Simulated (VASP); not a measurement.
Output of a VASP run:

OSZICAR:
```
       N       E                     dE             d eps       ncg     rms          rms(c)
DAV:   1     0.213016908428E+03    0.21302E+03   -0.86309E+03    36   0.851E+02
DAV:   2     0.104294246051E+02   -0.20259E+03   -0.19888E+03    54   0.280E+02
DAV:   3    -0.413056987115E+01   -0.14560E+02   -0.14514E+02    40   0.843E+01
DAV:   4    -0.456264644985E+01   -0.43208E+00   -0.43181E+00    48   0.209E+01
DAV:   5    -0.457401704315E+01   -0.11371E-01   -0.11370E-01    46   0.237E+00    0.576E+00
DAV:   6    -0.353239720621E+01    0.10416E+01   -0.26124E+00    46   0.849E+00    0.316E+00
DAV:   7    -0.352786124814E+01    0.45360E-02   -0.62346E-01    46   0.319E+00    0.181E+00
DAV:   8    -0.356783669975E+01   -0.39975E-01   -0.18657E-01    44   0.331E+00    0.510E-01
DAV:   9    -0.356003449242E+01    0.78022E-02   -0.44093E-02    36   0.127E+00    0.173E-01
DAV:  10    -0.356289845643E+01   -0.28640E-02   -0.37298E-03    38   0.339E-01    0.169E-01
DAV:  11    -0.356361140197E+01   -0.71295E-03   -0.52152E-04    36   0.168E-01    0.497E-02
DAV:  12    -0.356364878274E+01   -0.37381E-04   -0.45306E-04    40   0.102E-01    0.177E-02
DAV:  13    -0.356365774498E+01   -0.89622E-05   -0.29146E-05    36   0.405E-02    0.165E-02
DAV:  14    -0.356365755132E+01    0.19366E-06   -0.92389E-06    38   0.224E-02
   1 F= -.35636576E+01 E0= -.35636576E+01  d E =-.769862E-10
```

File OUTCAR:
```
------------------------ aborting loop because EDIFF is reached ----------------------------------------
  FORCE on cell =-STRESS in cart. coord.  units (eV):
  Direction    XX          YY          ZZ          XY          YZ          ZX
  --------------------------------------------------------------------------------------
  Total       11.9153397     11.9153421     -1.9652618     -0.0000015      0.0000000      0.0000000
  in kB      132.6871092    132.6871356    -21.8848071     -0.0000162      0.0000000      0.0000000
  external PRESSURE =      81.1631459 kB  Pullay stress =       0.0000000 kB
  volume of cell :      143.88
      direct lattice vectors                 reciprocal lattice vectors
     4.726623000  0.000000000  0.000000000     0.211567540  0.122148590  0.000000000
    -2.363312000  4.093376000  0.000000000     0.000000000  0.244297128  0.000000000
     0.000000000  0.000000000  7.436279000     0.000000000  0.000000000  0.134475858
  FREE ENERGIE OF THE ION-ELECTRON SYSTEM (eV)
  ---------------------------------------------------
  free  energy   TOTEN  =        -3.5636575513 eV

  energy  without entropy=       -3.5636575512  energy(sigma->0) =       -3.56365755
```
(Selected blocks of OUTCAR.)

POSCAR:
```
PbI2
1
    4.7266230000     0.0000000000     0.0000000000
   -2.3633120000     4.0933760000     0.0000000000
    0.0000000000     0.0000000000     7.4362790000
Pb I
1 2
Direct
  0.0000000000   0.0000000000   0.0000000000
  0.6666670000   0.3333330000   0.7409500000
  0.3333330000   0.6666670000   0.2590500000
```

### Question
Reconstruct the remaining input files.

### Answer
Several could match; the one computed here: the input of the run itself, PBEsol GGA, plane waves, VASP's PBE PAW potentials (set 64).

### KPOINTS
```
Automatic mesh
0
Gamma
1 1 1
0 0 0
```

**INCAR**
```
! general
SYSTEM   =  PbI2
PREC     =  Accurate
ENCUT    =  300
LREAL    =  .FALSE.
LASPH    =  .TRUE.

! electronic loop
EDIFF    =  1E-6   ! SCF stop (eV)
NELM     =  100
ALGO     =  Normal
LMAXMIX  =  4   ! l cut-off of mixed one-centre charges

! smearing
ISMEAR   =  -1
SIGMA    =  0.05   ! width (eV)

! functional
GGA      =  PS

! ions
ISIF     =  2   ! forces and stress, cell fixed

! output
LWAVE    =  .FALSE.
LCHARG   =  .FALSE.
```

POTCAR, in this order: Pb_d I (PBE.64 set). Program: vasp_std.

At this cut-off the stress carries a Pulay error, which pulls relaxed volumes low.

The structure comes from a computed database's PbI2 entry; how it stands against other phases isn't given here. The cell was not relaxed at this level. The k-mesh is coarse (spacing up to 1.53 per Å, 2π included), so the numbers may not be converged in it. The run is one of a series of settings (KPOINTS 1×1×1 Γ-centred mesh against the base run), some of them coarse on purpose.
